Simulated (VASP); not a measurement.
# TcS2 (R-3m) in VASP: single point with PBEsol+U

Aim: the single point of TcS2 with PBEsol+U.

Program: VASP 6.6.1. These are calculated values, not measurements. Logs are shortened: lines on timing, memory, paths and dates and some standing lists are left out, and cuts for length are marked.

## Step 1: The cell of the first run

The structure is trigonal, space group R-3m (No. 166). The conventional cell has a = 3.666 Å, b = 3.666 Å, c = 16.625 Å, α = 90.00°, β = 90.00°, γ = 120.00°. Tc (site symmetry -3m) has 6 S at 2.51 Å within 3.3 Å. S (site symmetry 3m) has 3 Tc at 2.51 Å within 3.3 Å.

## Step 2: Single point, PBEsol+U, collinear spin

Contents of INCAR:

```
SYSTEM = TcS2
PREC = Accurate
ENCUT = 500
EDIFF = 1E-6
ISMEAR = 0
SIGMA = 0.05
LREAL = .False.
LASPH = .True.
NELM = 200
ALGO = Normal
ISIF = 2
LWAVE = .False.
LCHARG = .False.
ISPIN = 2
MAGMOM = 3 0 0
LORBIT = 11
NUPDOWN = 3.0
LMAXMIX = 4
LDAU = .True.
LDAUTYPE = 2
LDAUL = 2 -1
LDAUU = 5 0
LDAUJ = 0 0
LDAUPRINT = 1
GGA = PS
NBANDS = 24
GGA_COMPAT = .False.
```

Contents of KPOINTS:

```
Automatic mesh
0
Gamma
  6 6 6
  0 0 0
```

Contents of POSCAR:

```
TcS2
1.0
    1.8329162900      1.0582347200      5.5415962700
   -1.8329162900      1.0582347200      5.5415962700
    0.0000000000     -2.1164694300      5.5415962700
Tc S
1 2
Direct
    0.0000000000      0.0000000000      0.0000000000
    0.2520000000      0.2520000000      0.2520000000
    0.7480000000      0.7480000000      0.7480000000
```

Potentials or basis: VASP PAW PBE potentials, release 64 (Tc_pv, S).

The run is started by

```sh
$ cat potpaw_PBE.64/Tc_pv/POTCAR potpaw_PBE.64/S/POTCAR > POTCAR
$ mpirun -np 1 vasp_std > vasp.out
```

OUTCAR:

```text
SYSTEM = TcS2
   PREC = Accurate
   ENCUT = 500
   EDIFF = 1E-6
   ISMEAR = 0
   LREAL = .False.
   LASPH = .True.
   NELM = 200
   ISIF = 2
   ISPIN = 2
   LORBIT = 11
   NUPDOWN = 3.0
   GGA = PS

 ion  position               nearest neighbor table
   1  0.000  0.000  0.000-   3 2.51   3 2.51   2 2.51   2 2.51   3 2.51   2 2.51
   2  0.252  0.252  0.252-   1 2.51   1 2.51   1 2.51
   3  0.748  0.748  0.748-   1 2.51   1 2.51   1 2.51

  LATTYP: Found a trigonal (rhomboedric) cell.
 ALAT       =     5.9320091089
 COS(alpha) =     0.8090535268

  Lattice vectors:

 A1 = (   1.8329162900,   1.0582347200,   5.5415962700)
 A2 = (  -1.8329162900,   1.0582347200,   5.5415962700)
 A3 = (   0.0000000000,  -2.1164694300,   5.5415962700)

Analysis of symmetry for initial positions (statically):
=====================================================================
 Subroutine PRICEL returns:
 Original cell was already a primitive cell.

 Routine SETGRP: Setting up the symmetry group for a
 trigonal (rhombohedral) supercell.

 Subroutine GETGRP returns: Found 12 space group operations
 (whereof 12 operations were pure point group operations)
 out of a pool of 12 trial point group operations.

The static configuration has the point symmetry D_3d.

Analysis of symmetry for dynamics (positions and initial velocities):
=====================================================================
 Subroutine PRICEL returns:
 Original cell was already a primitive cell.

 Routine SETGRP: Setting up the symmetry group for a
 trigonal (rhombohedral) supercell.

 Subroutine GETGRP returns: Found 12 space group operations
 (whereof 12 operations were pure point group operations)
 out of a pool of 12 trial point group operations.

The dynamic configuration has the point symmetry D_3d.

Analysis of structural, dynamic, and magnetic symmetry:
=====================================================================
 Subroutine PRICEL returns:
 Original cell was already a primitive cell.

 Routine SETGRP: Setting up the symmetry group for a
 trigonal (rhombohedral) supercell.

 Subroutine GETGRP returns: Found 12 space group operations
 (whereof 12 operations were pure point group operations)
 out of a pool of 12 trial point group operations.

The overall configuration has the point symmetry D_3d.

 Subroutine INISYM returns: Found 12 space group operations
 (whereof 12 operations are pure point group operations),
 and found     1 'primitive' translations

----------------------------------------------------------------------------------------

                                     Primitive cell

  volume of cell :      64.4927

  direct lattice vectors                    reciprocal lattice vectors
     1.832916290  1.058234720  5.541596270     0.272789326  0.157494991  0.060151140
    -1.832916290  1.058234720  5.541596270    -0.272789326  0.157494991  0.060151140
     0.000000000 -2.116469430  5.541596270     0.000000000 -0.314989981  0.060151140

  length of vectors
     5.932009109  5.932009109  5.932009109     0.320681849  0.320681849  0.320681848

  position of ions in fractional coordinates (direct lattice)
     0.000000000  0.000000000  0.000000000
     0.252000000  0.252000000  0.252000000
     0.748000000  0.748000000  0.748000000

  ion indices of the primitive-cell ions
   primitive index   ion index
                 1           1
                 2           2
                 3           3

----------------------------------------------------------------------------------------

 KPOINTS: Automatic mesh

Automatic generation of k-mesh.
 Grid dimensions read from file:
 generate k-points for:    6    6    6

 Generating k-lattice:

  Cartesian coordinates                     Fractional coordinates (reciprocal lattice)
     0.045464888  0.026249165  0.010025190     0.166666667 -0.000000000  0.000000000
    -0.045464888  0.026249165  0.010025190    -0.000000000  0.166666667  0.000000000
     0.000000000 -0.052498330  0.010025190     0.000000000  0.000000000  0.166666667

  Length of vectors
     0.053446975  0.053446975  0.053446975

  Shift w.r.t. Gamma in fractional coordinates (k-lattice)
     0.000000000  0.000000000  0.000000000

 Subroutine IBZKPT returns following result:
 ===========================================

 Found     32 irreducible k-points:

 Following reciprocal coordinates:
            Coordinates               Weight
  0.000000  0.000000  0.000000      1.000000
  0.166667  0.000000  0.000000      6.000000
  0.333333 -0.000000 -0.000000      6.000000
  0.500000  0.000000  0.000000      3.000000
  0.166667  0.166667  0.000000      6.000000
  0.333333  0.166667  0.000000     12.000000
[... 16 lines left out ...]
  0.500000  0.500000  0.166667      6.000000
 -0.333333  0.500000  0.166667     12.000000
 [... further k-points ...]
   k-points           NKPTS =     32   k-points in BZ     NKDIM =     32   number of bands    NBANDS=     24
   number of dos      NEDOS =    301   number of ions     NIONS =      3
   total plane-waves  NPLWV = 110592
   dimension x,y,z NGX =    48 NGY =   48 NGZ =   48
   dimension x,y,z NGXF=    96 NGYF=   96 NGZF=   96
   ions per type =               1   2
   NGX,Y,Z   is equivalent  to a cutoff of  13.45, 13.45, 13.45 a.u.
   NGXF,Y,Z  is equivalent  to a cutoff of  26.90, 26.90, 26.90 a.u.
 SYSTEM =  TcS2
   PREC   = accura    normal or accurate (medium, high low for compatibility)
   ISTART =      0    job   : 0-new  1-cont  2-samecut
   ICHARG =      2    charge: 1-file 2-atom 10-const
   ISPIN  =      2    spin polarized calculation?
   LNONCOLLINEAR =      F non collinear calculations
   LSORBIT =      F    spin-orbit coupling
   LASPH  =      T    aspherical Exc in radial PAW
   ENCUT  =  500.0 eV  36.75 Ry    6.06 a.u.  10.82 10.82 10.82*2*pi/ulx,y,z
   NELM   =    200;   NELMIN=  2; NELMDL= -5     # of ELM steps
   EDIFF  = 0.1E-05   stopping-criterion for ELM
   LREAL  =      F    real-space projection
   EDIFFG = 0.1E-04   stopping-criterion for IOM
   NSW    =      0    number of steps for IOM
   IBRION =     -1    ionic relax: 0-MD 1-quasi-New 2-CG
   NFREE  =      0    steps in history (QN), initial steepest desc. (CG)
   ISIF   =      2    stress and relaxation
   ISYM   =      2    0-nonsym 1-usesym 2-fastsym
   POTIM  = 0.5000    time-step for ionic-motion
   TEBEG  =    0.0;   TEEND  =   0.0 temperature during run
   PSTRESS=    0.0 pullay stress
   NELECT =      25.0000    total number of electrons
   NUPDOWN=       3.0000    fix difference up-down
   EMIN   =  10.00;   EMAX   =-10.00  energy-range for DOS
   EFERMI =   0.00;   METHOD = LEGACY
   ISMEAR =     0;   SIGMA  =   0.05  broadening in eV -4-tet -1-fermi 0-gaus
   EFERMI_NEDOS =   21; number of points for ismear=-14 and -15
   IALGO  =     38    algorithm
   IMIX   =      4    mixing-type and parameters
     AMIX     =   0.40;   BMIX     =  1.00
     AMIX_MAG =   1.60;   BMIX_MAG =  1.00
  volume/ion in A,a.u.               =      21.50       145.07
  Fermi-wavevector in a.u.,A,eV,Ry     =   1.193671  2.255711 19.386262  1.424850
  Thomas-Fermi vector in A             =   2.329680
   LORBIT       =     11    0 simple, 1 ext, 2 COOP (PROOUT), +10 PAW based schemes
 LDA+U is selected, type is set to LDAUTYPE =  2
   angular momentum for each species LDAUL =     2   -1
   U (eV)           for each species LDAUU =   5.0  0.0
   J (eV)           for each species LDAUJ =   0.0  0.0
   GGA     = PS    functional components
   LHFCALC =     F    Hartree Fock is set to
   AEXX    =    0.0000 exact exchange contribution
   IVDW    =     0    specifies the selected vdW correction
   LEPSILON=     F    determine dielectric tensor
   LRPA    =     F    only Hartree local field effects (RPA)
 spin polarized calculation
 Gauss-broadening in eV      SIGMA  =   0.05
  energy-cutoff  :      500.00
  volume of cell :       64.49
 maximum number of plane-waves:      1659
 NGX is ok and might be reduce to    48
   NGX = 21   NGY = 21   NGZ = 21

atom =   1  type =  1  l = 2

 onsite density matrix

spin component  1

  0.7927 -0.0000  0.0000 -0.1594  0.0000
 -0.0000  0.6977  0.0000 -0.0000 -0.1594
  0.0000  0.0000  0.9136 -0.0000  0.0000
 -0.1594 -0.0000 -0.0000  0.6977  0.0000
  0.0000 -0.1594  0.0000  0.0000  0.7927

spin component  2

  0.1757 -0.0000  0.0000  0.1313  0.0000
 -0.0000  0.2362  0.0000  0.0000  0.1313
  0.0000  0.0000  0.0667  0.0000  0.0000
  0.1313  0.0000  0.0000  0.2362 -0.0000
  0.0000  0.1313  0.0000 -0.0000  0.1757

 occupancies and eigenvectors

  o =  0.0667  v =  0.0000  0.0000  0.0000  0.0000  0.0000  0.0000  0.0000  1.0000  0.0000 -0.0000      0.0000  0.0000  0.0000  0.0000  0.0000  0.0000  0.0000  0.0000  0.0000  0.0000
  o =  0.0713  v =  0.0000  0.0000  0.0000  0.0000  0.0000 -0.7824  0.0000  0.0000  0.6227  0.0000      0.0000  0.0000  0.0000  0.0000  0.0000  0.0000  0.0000  0.0000  0.0000  0.0000
  o =  0.0713  v =  0.0000  0.0000  0.0000  0.0000  0.0000  0.0000 -0.6227  0.0000  0.0000  0.7824      0.0000  0.0000  0.0000  0.0000  0.0000  0.0000  0.0000  0.0000  0.0000  0.0000
  o =  0.3406  v =  0.0000  0.0000  0.0000  0.0000  0.0000  0.6227  0.0000  0.0000  0.7824  0.0000      0.0000  0.0000  0.0000  0.0000  0.0000  0.0000  0.0000  0.0000  0.0000  0.0000
  o =  0.3406  v =  0.0000  0.0000  0.0000  0.0000  0.0000  0.0000 -0.7824 -0.0000  0.0000 -0.6227      0.0000  0.0000  0.0000  0.0000  0.0000  0.0000  0.0000  0.0000  0.0000  0.0000
  o =  0.5789  v = -0.5976 -0.0000  0.0000 -0.8018 -0.0000  0.0000  0.0000  0.0000  0.0000  0.0000      0.0000  0.0000  0.0000  0.0000  0.0000  0.0000  0.0000  0.0000  0.0000  0.0000
  o =  0.5789  v = -0.0000  0.8018 -0.0000 -0.0000  0.5976  0.0000  0.0000  0.0000  0.0000  0.0000      0.0000  0.0000  0.0000  0.0000  0.0000  0.0000  0.0000  0.0000  0.0000  0.0000
  o =  0.9116  v =  0.8018 -0.0000 -0.0000 -0.5976  0.0000  0.0000  0.0000  0.0000  0.0000  0.0000      0.0000  0.0000  0.0000  0.0000  0.0000  0.0000  0.0000  0.0000  0.0000  0.0000
  o =  0.9116  v =  0.0000  0.5976  0.0000 -0.0000 -0.8018  0.0000  0.0000  0.0000  0.0000  0.0000      0.0000  0.0000  0.0000  0.0000  0.0000  0.0000  0.0000  0.0000  0.0000  0.0000
  o =  0.9136  v = -0.0000  0.0000 -1.0000  0.0000 -0.0000  0.0000  0.0000  0.0000  0.0000  0.0000      0.0000  0.0000  0.0000  0.0000  0.0000  0.0000  0.0000  0.0000  0.0000  0.0000

 number of electron      24.9999999 magnetization       3.0000000

 Free energy of the ion-electron system (eV)
  ---------------------------------------------------
  ext. energy  EPLUGINS =         0.00000000
  ---------------------------------------------------
  free energy    TOTEN  =       -16.29623557 eV

  energy without entropy =      -16.29623557  energy(sigma->0) =      -16.29623557

 E-fermi :   5.0949     XC(G=0): -10.0102

 val. band max:        4.9483644541   @ k =   0.0000   0.0000   0.0000
 cond. band min:       5.5489174587   @ k =   0.5000   0.5000   0.0000
 fundamental gap:      0.6005530046
 Fermi energy:         5.2958691678

 spin component 1

 k-point     1 :       0.0000    0.0000    0.0000
  band No.  band energies     occupation
      1     -35.9906      1.00000
      2     -35.9403      1.00000
      3     -35.9403      1.00000
      4      -8.6718      1.00000
      5      -6.8139      1.00000
      6      -1.5525      1.00000
[... 637 lines left out ...]
     23      16.2672      0.00000
     24      18.2353      0.00000

 [... further k-points ...]

 spin component 2

 k-point     1 :       0.0000    0.0000    0.0000
  band No.  band energies     occupation
      1     -33.7681      1.00000
      2     -33.7681      1.00000
      3     -33.7669      1.00000
      4      -8.6326      1.00000
      5      -6.8843      1.00000
      6       0.0038      1.00000
[... 637 lines left out ...]
     23      16.4385      0.00000
     24      18.4547      0.00000

 [... further k-points ...]

------------------------ aborting loop because EDIFF is reached ----------------------------------------

  FORCE on cell =-STRESS in cart. coord.  units (eV):
  Direction    XX          YY          ZZ          XY          YZ          ZX
  --------------------------------------------------------------------------------------
  -------------------------------------------------------------------------------------
  Total       -3.0159727     -3.0159728     -1.1537709      0.0000000     -0.0000000      0.0000000
  in kB      -74.9250819    -74.9250823    -28.6628527      0.0000000     -0.0000000      0.0000000
  external PRESSURE =     -59.5043390 kB  Pullay stress =       0.0000000 kB

 VOLUME and BASIS-vectors are now :
 -----------------------------------------------------------------------------
  energy-cutoff  :      500.00
  volume of cell :       64.49
      direct lattice vectors                 reciprocal lattice vectors
     1.832916290  1.058234720  5.541596270     0.272789326  0.157494991  0.060151140
    -1.832916290  1.058234720  5.541596270    -0.272789326  0.157494991  0.060151140
     0.000000000 -2.116469430  5.541596270     0.000000000 -0.314989981  0.060151140

 POSITION                                       TOTAL-FORCE (eV/Angst)
 -----------------------------------------------------------------------------------
      0.00000      0.00000      0.00000         0.000000     -0.000000      0.000000
      0.00000      0.00000      4.18945         0.000000      0.000000      0.626739
      0.00000      0.00000     12.43534         0.000000     -0.000000     -0.626739
 -----------------------------------------------------------------------------------
    total drift:                               -0.000000      0.000000     -0.000000

  FREE ENERGIE OF THE ION-ELECTRON SYSTEM (eV)
  ---------------------------------------------------
  free  energy   TOTEN  =       -16.2962355660 eV

  energy  without entropy=      -16.2962355660  energy(sigma->0) =      -16.29623557

 total charge

# of ion       s       p       d       tot
------------------------------------------
    1        0.353   6.407   4.745  11.505
    2        1.348   2.311   0.000   3.659
    3        1.348   2.311   0.000   3.659
--------------------------------------------------
tot          3.049  11.028   4.745  18.822

 magnetization (x)

# of ion       s       p       d       tot
------------------------------------------
    1        0.051   0.057   2.989   3.096
    2        0.002  -0.078   0.000  -0.076
    3        0.002  -0.078   0.000  -0.076
--------------------------------------------------
tot          0.055  -0.099   2.989   2.945
```

It took 4.2 min on 1 thread of Intel Xeon (Emerald Rapids), shared host; peak memory 0.42 GiB.

Results:

- Free energy: -16.2962 eV
- Pressure: -6.0 GPa
- Largest force: 0.627 eV/Å
- Net moment: 3.00 μB per cell
- Site moments: Tc +3.10; S -0.08 μB
- Valence electrons inside the program's atomic spheres: Tc 11.51; S 3.66

Forces on the atoms (eV/Å):
```
Tc   0.000  0.000  0.000
S    0.000  0.000  0.627
S    0.000  0.000 -0.627
```

Stress tensor (GPa, compression positive):
```
-7.49  0.00  0.00
 0.00 -7.49  0.00
 0.00  0.00 -2.87
```

Eigenvalues of the final occupation matrices:
| site | spin | trace | eigenvalues |
| --- | --- | --- | --- |
| site 1 d | 1 | 3.89 | 0.58 0.58 0.91 0.91 0.91 |
| site 1 d | 2 | 0.89 | 0.07 0.07 0.07 0.34 0.34 |

Caveat: the cell stands under tension; the PAW data sets were made with another functional, which shifts forces and pressure a little; the total moment is fixed, so each spin has its own Fermi level and the state may be an excited one.
